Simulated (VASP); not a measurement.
Input:

```
CELL_PARAMETERS angstrom
      2.86534     0.00000     0.00000
     -0.95511     2.70147     0.00000
      0.00000     0.00000    29.07638
ATOMIC_POSITIONS crystal
  Nb 0.75000 0.25000 0.29885
  Nb 0.25000 0.75000 0.37931
  Nb 0.75000 0.25000 0.45977
  Nb 0.25000 0.75000 0.54023
  Nb 0.75000 0.25000 0.62069
  Nb 0.25000 0.75000 0.70115
```

Method: PBE GGA, VASP's PBE PAW potentials (set 64) (plane waves; VASP). Settings: PREC = Normal, EDIFF = 1E-5, 400 eV cut-off, 10×10×1 Γ-centred mesh, first-order Methfessel-Paxton smearing of 0.10 eV, potentials Nb_sv.

Q: The ions are relaxed. Predict the relaxed structure.

A: 
```
CELL_PARAMETERS angstrom
      2.86534     0.00000     0.00000
     -0.95511     2.70147     0.00000
      0.00000     0.00000    29.07638
ATOMIC_POSITIONS crystal
  Nb 0.75000 0.25000 0.30282
  Nb 0.25000 0.75000 0.37907
  Nb 0.75000 0.25000 0.45998
  Nb 0.25000 0.75000 0.54002
  Nb 0.75000 0.25000 0.62093
  Nb 0.25000 0.75000 0.69718
```

Q: How much energy does the relaxation gain?

A: The energy (σ→0) changes by -8.8 meV/atom, in 9 ionic steps.

The cell is a thin slab with vacuum, built from Nb (bcc): (110) face.
